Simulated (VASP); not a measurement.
Input:

```
CELL_PARAMETERS angstrom
     -2.05260     2.05260     4.00265
      2.05260    -2.05260     4.00265
      2.05260     2.05260    -4.00265
ATOMIC_POSITIONS crystal
  Pd 0.96939 0.00369 0.98641
  Au 0.76710 0.22851 0.49291
  Au 0.26087 0.76775 0.52682
  Au 0.50264 0.50005 0.99385
```

Method: PBEsol GGA, VASP's PBE PAW potentials (set 64) (plane waves; VASP). Settings: 300 eV cut-off, 5×5×6 Γ-centred mesh, Gaussian smearing of 0.050 eV, potentials Pd Au.

At this cut-off the stress carries a Pulay error, which pulls relaxed volumes low. Energy and stress use the plane-wave basis of the starting cell.

Q: The ions, cell shape and volume are relaxed. Which structure does the run end with?

A: 
```
CELL_PARAMETERS angstrom
     -2.00899     2.00702     4.04396
      1.98589    -2.00915     4.03345
      2.01285     2.01295    -4.04508
ATOMIC_POSITIONS crystal
  Pd 0.00035 0.00014 0.00033
  Au 0.74984 0.25011 0.49993
  Au 0.24972 0.74979 0.49948
  Au 0.50009 0.49996 0.00026
```
Space group C2/m (12), at a tolerance of 0.03 Å. Without the displacements the starting cell is tetragonal, I4/mmm (139). The k-mesh doesn't keep that symmetry, so the slight monoclinic distortion is no sign of a real monoclinic phase.

Q: How do energy and volume change from the first to the last step?

A: The energy (σ→0) changes by -51.7 meV/atom and the volume by -3.8 %, in 15 ionic steps.

| step | E(σ→0) (eV) | max force (eV/Å) | pressure (GPa) | volume (Å³) |
|---|---|---|---|---|
| 1 | -17.9006 | 1.043 | -4.35 | 67.46 |
| 2 | -18.0009 | 0.798 | 6.50 | 63.09 |
| 3 | -18.0079 | 0.869 | 3.99 | 63.91 |
| 4 | -18.0909 | 0.240 | 1.73 | 64.35 |
| 5 | -18.0950 | 0.265 | 1.32 | 64.48 |
| 6 | -18.1004 | 0.122 | -1.46 | 65.44 |
| 7 | -18.1011 | 0.152 | -0.78 | 65.19 |
| 8 | -18.1050 | 0.088 | -0.17 | 64.96 |
| 9 | -18.1056 | 0.088 | 0.16 | 64.85 |
| 10 | -18.1065 | 0.050 | -0.05 | 64.93 |
| 11 | -18.1069 | 0.035 | -0.33 | 65.03 |
| 12 | -18.1070 | 0.040 | 0.40 | 64.77 |
| 13 | -18.1072 | 0.034 | 0.04 | 64.90 |
| 14 | -18.1073 | 0.016 | -0.01 | 64.91 |
| 15 | -18.1074 | 0.009 | -0.03 | 64.92 |

The structure comes from a computed database's PdAu3 entry; how it stands against other phases isn't given here. In the starting cell atoms are displaced from their ideal sites. This run relaxes it. The k-mesh is coarse (spacing up to 0.37 per Å, 2π included), so the numbers may not be converged in it. The run is one of a series of settings (EDIFFG = -0.01, IBRION = 2, ISIF = 3, NSW = 50 against the base run), some of them coarse on purpose. The electron count is odd and the run is not spin-polarised, which forces a metal.
